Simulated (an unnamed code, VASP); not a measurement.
# GeSe2: VASP beside the unnamed code, part 2 of 2

One calculation is typed for both programs; each brings its own data sets. How far apart do they land? The cell is taken from a series of runs on this material, whose earlier steps may have relaxed, scaled, displaced or heated it; both programs get it as it stands.

VASP 6.6.1 and the unnamed code.

So far: Starting point; the unnamed code: zone-centre phonons, PBE.

## Step 3: VASP: zone-centre phonons, PBE

Level of this step: PBE; plane waves and PAW (Ge_d, Se) (VASP).

The same cell, functional, mesh and smearing now go to VASP, with its own data sets.

Lines of VASP's logs that name or quote its potential files are left out.

Input file INCAR:

```
SYSTEM = GeSe2
PREC = Accurate
ENCUT = 500
EDIFF = 1E-08
NELM = 120
ISMEAR = 1
SIGMA = 0.2
LREAL = .FALSE.
ALGO = Normal
GGA = PE
NBANDS = 19
LORBIT = 11
LWAVE = .FALSE.
LCHARG = .FALSE.
ISIF = 2
IBRION = 8
LASPH = .TRUE.
GGA_COMPAT = .FALSE.
NELMDL = -8
KPAR = 2
```

Input file POSCAR:

```
GeSe2
1.0
    3.6048155572      0.0000000000      0.0000000000
   -1.8024077786      3.1218618485      0.0000000000
    0.0000000000      0.0000000000     30.4600000000
Ge Se
1 2
Direct
    0.3333333333      0.6666666667      0.3282994091
    0.6666666666      0.3333333334      0.3832655187
    0.6666666666      0.3333333334      0.2733332995
```

Input file KPOINTS:

```
Automatic mesh
0
Gamma
15 15 1
0 0 0
```

Potentials, in the order of the species: Ge_d and Se (PBE family, release 64).

Started as:

```console
> mpirun -np 2 vasp_std
```

Numbers of over 12 decimals in the logs are rounded to 6 here.

Output:

```text
[banner, memory and clock lines left out]
running    2 mpi-ranks, on    1 nodes
 distrk:  each k-point on    1 cores,    2 groups
 distr:  one band on    1 cores,    1 groups

 POSCAR found type information on POSCAR GeSe
 POSCAR found :  2 types and       3 ions
 LDA part: xc-table for (Slater+PW92), standard interpolation
 POSCAR, INCAR and KPOINTS ok, starting setup
 FFT: planning ... GRIDC
 FFT: planning ... GRID_SOFT
 FFT: planning ... GRID
 WAVECAR not read
 entering main loop
       N       E                     dE             d eps       ncg     rms          rms(c)
DAV:   1     0.177496042018E+03    0.17750E+03   -0.10771E+04  1170   0.117E+03
DAV:   2     0.118450706340E+02   -0.16565E+03   -0.16116E+03  1402   0.226E+02
DAV:   3    -0.103431231482E+02   -0.22188E+02   -0.22089E+02  1311   0.101E+02
DAV:   4    -0.111349941723E+02   -0.79187E+00   -0.79010E+00  1408   0.241E+01
DAV:   5    -0.111683017624E+02   -0.33308E-01   -0.33306E-01  1520   0.474E+00
DAV:   6    -0.111686053681E+02   -0.30361E-03   -0.30360E-03  1438   0.409E-01
DAV:   7    -0.111686293045E+02   -0.23936E-04   -0.23936E-04  1588   0.112E-01
DAV:   8    -0.111686296548E+02   -0.35038E-06   -0.35037E-06  1484   0.107E-02    0.411E+00
DAV:   9    -0.110216374069E+02    0.14699E+00   -0.35547E-01  1495   0.605E+00    0.257E+00
DAV:  10    -0.110047160124E+02    0.16921E-01   -0.11853E-01  1086   0.175E+00    0.342E-01
DAV:  11    -0.110047624764E+02   -0.46464E-04   -0.90305E-03  1211   0.800E-01    0.185E-01
DAV:  12    -0.110048475881E+02   -0.85112E-04   -0.74980E-04  1197   0.177E-01    0.688E-02
DAV:  13    -0.110049114509E+02   -0.63863E-04   -0.24155E-04  1267   0.105E-01    0.258E-02
DAV:  14    -0.110049564392E+02   -0.44988E-04   -0.49520E-05  1081   0.523E-02    0.103E-02
[...]
DAV:  21    -0.110050392901E+02   -0.78468E-06   -0.47975E-09  1163   0.640E-04    0.181E-04
DAV:  22    -0.110050404401E+02   -0.11500E-05   -0.10265E-08   984   0.458E-04    0.107E-04
DAV:  23    -0.110050408700E+02   -0.42997E-06   -0.30046E-09  1089   0.441E-04    0.132E-04
DAV:  24    -0.110050410507E+02   -0.18068E-06   -0.13146E-09  1044   0.184E-04    0.588E-05
DAV:  25    -0.110050411566E+02   -0.10588E-06    0.12843E-09  1009   0.167E-04    0.571E-05
DAV:  26    -0.110050412298E+02   -0.73197E-07    0.13581E-09   944   0.103E-04    0.166E-05
DAV:  27    -0.110050412475E+02   -0.17712E-07    0.18003E-09   912   0.621E-05    0.125E-05
DAV:  28    -0.110050412501E+02   -0.25702E-08    0.19131E-09   765   0.393E-05
   1 F= -.11005041E+02 E0= -.11007893E+02  d E =0.855645E-02
 Linear response reoptimize wavefunctions to high precision
DAV:   1    -0.110050412515E+02   -0.13729E-08    0.19221E-09   897   0.253E-05
DAV:   2    -0.110050412515E+02   -0.69122E-10    0.19273E-09   690   0.155E-05
DAV:   3    -0.110050412515E+02   -0.16371E-10    0.19221E-09   627   0.116E-05
 Linear response DOF=           4
 Linear response progress:
  Degree of freedom:   1/  4
       N       E                     dE             d eps       ncg     rms          rms(c)
RMM:   1    -0.183757342718E+00   -0.18376E+00    0.64659E+00  4868   0.532E+01
RMM:   2    -0.189689495124E+00   -0.59322E-02   -0.10317E-02  8014   0.741E-01    0.524E-02
RMM:   3    -0.189614513325E+00    0.74982E-04   -0.62211E-04  8391   0.220E-01    0.323E-02
RMM:   4    -0.189336287146E+00    0.27823E-03   -0.80323E-05  8498   0.930E-02    0.336E-03
RMM:   5    -0.189339415905E+00   -0.31288E-05   -0.10112E-05  9088   0.356E-02    0.178E-03
RMM:   6    -0.189351030218E+00   -0.11614E-04   -0.15118E-06  9297   0.141E-02    0.564E-04
RMM:   7    -0.189354606188E+00   -0.35760E-05   -0.22180E-07  9337   0.521E-03    0.242E-04
RMM:   8    -0.189355389159E+00   -0.78297E-06   -0.21885E-07  9304   0.232E-03    0.398E-05
RMM:   9    -0.189355737838E+00   -0.34868E-06   -0.19282E-07  9578   0.958E-04    0.247E-05
RMM:  10    -0.189355867570E+00   -0.12973E-06   -0.15011E-07  9488   0.460E-04    0.698E-06
RMM:  11    -0.189355974048E+00   -0.10648E-06   -0.18113E-07  9757   0.223E-04    0.362E-06
RMM:  12    -0.189356010010E+00   -0.35961E-07   -0.13816E-07  9871   0.118E-04    0.945E-07
RMM:  13    -0.189356029403E+00   -0.19394E-07   -0.15395E-07  9368   0.642E-05    0.349E-07
RMM:  14    -0.189356027447E+00    0.19561E-08   -0.12447E-07  7752   0.383E-05    0.530E-07
RMM:  15    -0.189356024884E+00    0.25628E-08   -0.13087E-07  6393   0.249E-05    0.110E-06
RMM:  16    -0.189356020931E+00    0.39536E-08   -0.12725E-07  6508   0.175E-05    0.160E-06
RMM:  17    -0.189356029956E+00   -0.90256E-08   -0.12645E-07  5855   0.130E-05    0.105E-06
RMM:  18    -0.189356029790E+00    0.16613E-09   -0.12693E-07  3966   0.101E-05    0.121E-06
RMM:  19    -0.189356029008E+00    0.78263E-09   -0.12105E-07  3489   0.831E-06    0.127E-06
RMM:  20    -0.189356032977E+00   -0.39700E-08   -0.12524E-07  4508   0.733E-06    0.107E-06
 first order change of Fermi-energy  -0.34084E-04
 force on displaced ion       1 direction 1 :  -2.759  -0.000   0.000
 Linear response progress:
  Degree of freedom:   2/  4
       N       E                     dE             d eps       ncg     rms          rms(c)
RMM:   1    -0.208922719674E+00   -0.20892E+00    0.63472E+00  1182   0.545E+01
RMM:   2    -0.214616008853E+00   -0.56933E-02   -0.11720E-02  1831   0.758E-01    0.997E-02
RMM:   3    -0.214342997527E+00    0.27301E-03   -0.88313E-04  1984   0.252E-01    0.744E-02
RMM:   4    -0.214142870007E+00    0.20013E-03   -0.24201E-04  2047   0.109E-01    0.401E-02
RMM:   5    -0.213898225757E+00    0.24464E-03   -0.70626E-05  2083   0.684E-02    0.888E-03
RMM:   6    -0.213909048638E+00   -0.10823E-04    0.94335E-07  2249   0.232E-02    0.381E-03
RMM:   7    -0.213946452508E+00   -0.37404E-04    0.31785E-06  2164   0.912E-03    0.954E-04
RMM:   8    -0.213946766654E+00   -0.31415E-06    0.50825E-07  2170   0.433E-03    0.432E-04
RMM:   9    -0.213950087261E+00   -0.33206E-05    0.58753E-07  2200   0.215E-03    0.127E-04
RMM:  10    -0.213950920331E+00   -0.83307E-06    0.35551E-07  2211   0.118E-03    0.667E-05
RMM:  11    -0.213951565611E+00   -0.64528E-06    0.27682E-07  2204   0.749E-04    0.516E-05
RMM:  12    -0.213951205200E+00    0.36041E-06   -0.65474E-07  2170   0.486E-04    0.190E-05
RMM:  13    -0.213951286305E+00   -0.81105E-07   -0.18326E-07  2302   0.271E-04    0.120E-05
RMM:  14    -0.213951342450E+00   -0.56146E-07   -0.97754E-08  2205   0.207E-04    0.916E-06
RMM:  15    -0.213951344666E+00   -0.22156E-08   -0.87388E-08  2289   0.129E-04    0.557E-06
 first order change of Fermi-energy   0.63620E-03
 force on displaced ion       1 direction 3 :   0.000  -0.000  -5.478
 Linear response progress:
  Degree of freedom:   3/  4
       N       E                     dE             d eps       ncg     rms          rms(c)
RMM:   1    -0.750675892998E-01   -0.75068E-01    0.48131E-02  9608   0.127E+00
RMM:   2    -0.750250119526E-01    0.42577E-04   -0.37638E-03  7500   0.321E-01    0.913E-02
RMM:   3    -0.752530401723E-01   -0.22803E-03   -0.16573E-04  7735   0.729E-02    0.478E-02
RMM:   4    -0.755713519273E-01   -0.31831E-03   -0.54913E-05  8506   0.431E-02    0.684E-03
RMM:   5    -0.755792414877E-01   -0.78896E-05   -0.19550E-06  8741   0.922E-03    0.201E-03
RMM:   6    -0.755785694803E-01    0.67201E-06   -0.16131E-07  8865   0.245E-03    0.939E-04
RMM:   7    -0.755842113395E-01   -0.56419E-05    0.18341E-07  8851   0.109E-03    0.174E-04
RMM:   8    -0.755853751790E-01   -0.11638E-05    0.35499E-07  8931   0.321E-04    0.747E-05
RMM:   9    -0.755855165208E-01   -0.14134E-06    0.36143E-07  8994   0.122E-04    0.413E-05
RMM:  10    -0.755854060647E-01    0.11046E-06    0.40352E-07  8736   0.883E-05    0.119E-05
RMM:  11    -0.755854890923E-01   -0.83028E-07    0.42413E-07  9327   0.296E-05    0.571E-06
RMM:  12    -0.755855357147E-01   -0.46622E-07    0.43145E-07  8739   0.182E-05    0.760E-07
RMM:  13    -0.755855340405E-01    0.16742E-08    0.42224E-07  7834   0.991E-06    0.388E-07
RMM:  14    -0.755855357342E-01   -0.16937E-08    0.42543E-07  5151   0.846E-06    0.121E-07
RMM:  15    -0.755855360264E-01   -0.29225E-09    0.42267E-07  3457   0.813E-06    0.437E-08
 first order change of Fermi-energy  -0.25285E-04
 force on displaced ion       2 direction 1 :   0.844   0.002  -0.000
 Linear response progress:
  Degree of freedom:   4/  4
       N       E                     dE             d eps       ncg     rms          rms(c)
RMM:   1    -0.120457336247E+00   -0.12046E+00    0.58394E-02  2151   0.146E+00
RMM:   2    -0.118643156619E+00    0.18142E-02   -0.58636E-03  1922   0.353E-01    0.900E-02
RMM:   3    -0.118618251905E+00    0.24905E-04   -0.17250E-04  1971   0.734E-02    0.531E-02
RMM:   4    -0.118613812704E+00    0.44392E-05   -0.96529E-05  1975   0.377E-02    0.367E-02
RMM:   5    -0.118606925004E+00    0.68877E-05   -0.21061E-05  2047   0.232E-02    0.791E-03
RMM:   6    -0.118625311460E+00   -0.18386E-04   -0.10564E-06  1939   0.751E-03    0.297E-03
RMM:   7    -0.118630607796E+00   -0.52963E-05   -0.48654E-07  2056   0.348E-03    0.552E-04
RMM:   8    -0.118630144446E+00    0.46335E-06   -0.91035E-08  1954   0.156E-03    0.341E-04
RMM:   9    -0.118631689010E+00   -0.15446E-05   -0.16257E-07  2091   0.115E-03    0.165E-04
RMM:  10    -0.118633420073E+00   -0.17311E-05   -0.78524E-08  2020   0.681E-04    0.105E-04
RMM:  11    -0.118634612561E+00   -0.11925E-05   -0.65686E-08  2141   0.452E-04    0.682E-05
RMM:  12    -0.118634992100E+00   -0.37954E-06   -0.39947E-08  2046   0.294E-04    0.304E-05
RMM:  13    -0.118635031701E+00   -0.39602E-07    0.13143E-08  2194   0.153E-04    0.200E-05
RMM:  14    -0.118635020495E+00    0.11206E-07   -0.71191E-09  2212   0.970E-05    0.871E-06
RMM:  15    -0.118635083989E+00   -0.63494E-07   -0.63304E-09  2203   0.732E-05    0.508E-06
RMM:  16    -0.118635105016E+00   -0.21028E-07   -0.71721E-09  2209   0.343E-05    0.236E-06
RMM:  17    -0.118635107113E+00   -0.20969E-08    0.14941E-08  2197   0.278E-05    0.177E-06
 first order change of Fermi-energy   0.47197E-01
 force on displaced ion       2 direction 3 :  -0.000   0.000  -6.486
 Linear response finished
```

Parts of OUTCAR (step 3):

```text
ion  position               nearest neighbor table
   1  0.333  0.667  0.328-   3 2.67   2 2.67   3 2.67   2 2.67   3 2.67   2 2.67
   2  0.667  0.333  0.383-   1 2.67   1 2.67   1 2.67
   3  0.667  0.333  0.273-   1 2.67   1 2.67   1 2.67

  LATTYP: Found a hexagonal cell.
 ALAT       =     3.6048155572
 C/A-ratio  =     8.4498081848

 Subroutine GETGRP returns: Found 12 space group operations
 (whereof  6 operations were pure point group operations)

The static configuration has the point symmetry C_3v.
 The point group associated with its full space group is D_3h.

 Found     27 irreducible k-points:

   k-points           NKPTS =     27   k-points in BZ     NKDIM =     27   number of bands    NBANDS=     19

   dimension x,y,z NGX =    28 NGY =   28 NGZ =  224
   dimension x,y,z NGXF=    56 NGYF=   56 NGZF=  448

   ENCUT  =  500.0 eV  36.75 Ry    6.06 a.u.   6.57  6.57 55.54*2*pi/ulx,y,z

   NELECT =      26.0000    total number of electrons

 k-points in reciprocal lattice and weights: Automatic mesh
   0.00000000  0.00000000  0.00000000       0.004
   0.06666667  0.00000000  0.00000000       0.027
   0.13333333  0.00000000  0.00000000       0.027
   0.20000000 -0.00000000  0.00000000       0.027
   0.26666667  0.00000000  0.00000000       0.027
   0.33333333  0.00000000  0.00000000       0.027
   0.40000000 -0.00000000  0.00000000       0.027
   0.46666667 -0.00000000  0.00000000       0.027
   0.06666667  0.06666667  0.00000000       0.027
[...]
0.33333333  0.26666667  0.00000000       0.053
   0.33333333  0.33333333  0.00000000       0.009

 average (electrostatic) potential at core
       1 -83.3513       2 -61.8229       3 -61.8229

  Total       -1.1252449     -1.1252449      0.0318118     -0.0000000      0.0000000     -0.0000000
  in kB       -5.2593370     -5.2593370      0.1486869     -0.0000000      0.0000000     -0.0000000
  external PRESSURE =      -3.4566623 kB  Pullay stress =       0.0000000 kB

  energy-cutoff  :      500.00
  volume of cell :      342.79
      direct lattice vectors                 reciprocal lattice vectors
     3.604815557  0.000000000  0.000000000     0.277406703  0.160160835  0.000000000
    -1.802407779  3.121861849  0.000000000     0.000000000  0.320321670  0.000000000
     0.000000000  0.000000000 30.460000000     0.000000000  0.000000000  0.032829941

 POSITION                                       TOTAL-FORCE (eV/Angst)
 -----------------------------------------------------------------------------------
     -0.00000      2.08124     10.00000        -0.000000      0.000000      0.000000
      1.80241      1.04062     11.67427         0.000000     -0.000000      0.014437
      1.80241      1.04062      8.32573         0.000000     -0.000000     -0.014437
 -----------------------------------------------------------------------------------
    total drift:                                0.000001     -0.000001     -0.000193

 Eigenvectors and eigenvalues of the dynamical matrix
 ----------------------------------------------------

   1 f  =    5.622604 THz    35.327865 2PiTHz  187.549895 cm-1    23.253213 meV
             X         Y         Z           dx          dy          dz
     -0.000000  2.081241 10.000000     0.000000    0.000000    0.000000
      1.802408  1.040621 11.674268    -0.000000   -0.000000   -0.707107
      1.802408  1.040621  8.325732    -0.000000   -0.000000    0.707107

   2 f  =    5.193594 THz    32.632311 2PiTHz  173.239634 cm-1    21.478967 meV
             X         Y         Z           dx          dy          dz
     -0.000000  2.081241 10.000000     0.000000    0.000000    0.826754
      1.802408  1.040621 11.674268    -0.000000   -0.000000   -0.397792
      1.802408  1.040621  8.325732    -0.000000   -0.000000   -0.397792

   3 f  =    3.677144 THz    23.104175 2PiTHz  122.656308 cm-1    15.207437 meV
             X         Y         Z           dx          dy          dz
     -0.000000  2.081241 10.000000    -0.000016    0.828701   -0.000000
      1.802408  1.040621 11.674268     0.000008   -0.395762   -0.000000
      1.802408  1.040621  8.325732     0.000008   -0.395762   -0.000000

   4 f  =    3.677144 THz    23.104175 2PiTHz  122.656308 cm-1    15.207437 meV
             X         Y         Z           dx          dy          dz
     -0.000000  2.081241 10.000000    -0.828701   -0.000016   -0.000000
      1.802408  1.040621 11.674268     0.395762    0.000008    0.000000
      1.802408  1.040621  8.325732     0.395762    0.000008   -0.000000

   5 f/i=    0.006791 THz     0.042670 2PiTHz    0.226531 cm-1     0.028086 meV
             X         Y         Z           dx          dy          dz
     -0.000000  2.081241 10.000000     0.072289    0.555004    0.000000
      1.802408  1.040621 11.674268     0.075685    0.581072    0.000000
      1.802408  1.040621  8.325732     0.075685    0.581072    0.000000

   6 f/i=    0.006791 THz     0.042670 2PiTHz    0.226531 cm-1     0.028086 meV
             X         Y         Z           dx          dy          dz
     -0.000000  2.081241 10.000000    -0.555004    0.072289    0.000000
      1.802408  1.040621 11.674268    -0.581072    0.075685    0.000000
      1.802408  1.040621  8.325732    -0.581072    0.075685    0.000000

   7 f/i=    0.008422 THz     0.052914 2PiTHz    0.280913 cm-1     0.034829 meV
             X         Y         Z           dx          dy          dz
     -0.000000  2.081241 10.000000    -0.000000    0.000000   -0.562563
      1.802408  1.040621 11.674268    -0.000000    0.000000   -0.584604
      1.802408  1.040621  8.325732    -0.000000    0.000000   -0.584604

   8 f/i=    3.075591 THz    19.324507 2PiTHz  102.590664 cm-1    12.719616 meV
             X         Y         Z           dx          dy          dz
     -0.000000  2.081241 10.000000    -0.000000   -0.000000   -0.000000
      1.802408  1.040621 11.674268    -0.707107   -0.000006    0.000000
      1.802408  1.040621  8.325732     0.707107    0.000006    0.000000

   9 f/i=    3.075591 THz    19.324507 2PiTHz  102.590664 cm-1    12.719616 meV
             X         Y         Z           dx          dy          dz
     -0.000000  2.081241 10.000000     0.000000    0.000000    0.000000
      1.802408  1.040621 11.674268     0.000006   -0.707107    0.000000
      1.802408  1.040621  8.325732    -0.000006    0.707107   -0.000000

 ELASTIC MODULI CONTR FROM IONIC RELAXATION (kBar)
 Direction    XX          YY          ZZ          XY          YZ          ZX
 --------------------------------------------------------------------------------
 XX          -4.9543     -4.9198    -36.2917     -0.0000     -0.0000      0.0000
 YY          -4.9198     -4.9543    -36.2917     -0.0000     -0.0000     -0.0000
 ZZ         -36.2917    -36.2917   -266.7767     -0.0000     -0.0000     -0.0000
 XY          -0.0000     -0.0000     -0.0000     -0.0172     -0.0000     -0.0000
 YZ          -0.0000     -0.0000     -0.0000     -0.0000      0.0000     -0.0000
 ZX           0.0000     -0.0000     -0.0000      0.0000      0.0000     -0.0000
 --------------------------------------------------------------------------------
```

Energies printed during the response cycles are not total energies of the cell.

## Step 4: Side by side

Known differences besides the potentials themselves: the unnamed code cuts the interaction across the vacuum, VASP repeats the sheet without a dipole correction; the data sets hold 46 valence electrons in the unnamed code (on its PAW soft_1 files) and 26 in VASP; the cutoff is 420 eV in the unnamed code and 500 eV in VASP. Total energies have different zeros and are not compared.

Compared:

| quantity | unnamed code | VASP | difference |
| --- | --- | --- | --- |
| optical mode 1 to 2 (imaginary, printed as negative) (cm⁻¹) | -102.3 | -102.6 | +0.3 |
| optical mode 3 to 4 (cm⁻¹) | 121.8 | 122.7 | -0.68 % |
| optical mode 5 (cm⁻¹) | 173.2 | 173.2 | +0.01 % |
| optical mode 6 (cm⁻¹) | 187.1 | 187.5 | -0.23 % |

Modes are paired by rising frequency, not by their patterns, so a pair may set unlike modes beside each other; they are those without the splitting of longitudinal modes. Where the cell holds vacuum, a pressure given here is an average over it and none of the material.

## Step 5: Results

```
r.m.s. difference of the optical zone-centre modes, each program's sorted by frequency (zone-centre phonons, PBE) : 0.54 cm⁻¹
difference in optical mode 3 to 4 (zone-centre phonons, PBE)                                                      : -0.7 %
```

**Reading.** The r.m.s. difference of the optical zone-centre modes, each program's sorted by frequency is 0.54 cm⁻¹ (zone-centre phonons, PBE). The data sets hold unlike numbers of valence electrons (46 in the unnamed code and 26 in VASP), so part of the differences may come from the potentials. Among the rows given in per cent, the largest difference of the zone-centre phonons, PBE pair is in optical mode 3 to 4, -0.7 %. How closely two codes agree says nothing of how well the functional describes the real material.

[Lines on the potential files, build, host, timing and source positions are cut from VASP's logs without a mark.]

[Logs are printed without paths, hosts, clocks, repeated set-up lines and the standing remarks that a program may print on its own settings, such as how far it seeks lower states.]

[Hosts, paths, dates, database ids (printed as entryN), source tags and the programs' standing remarks are cut or masked in the printed files.]

[VASP runs that did not converge can be left out without a line of their own.]
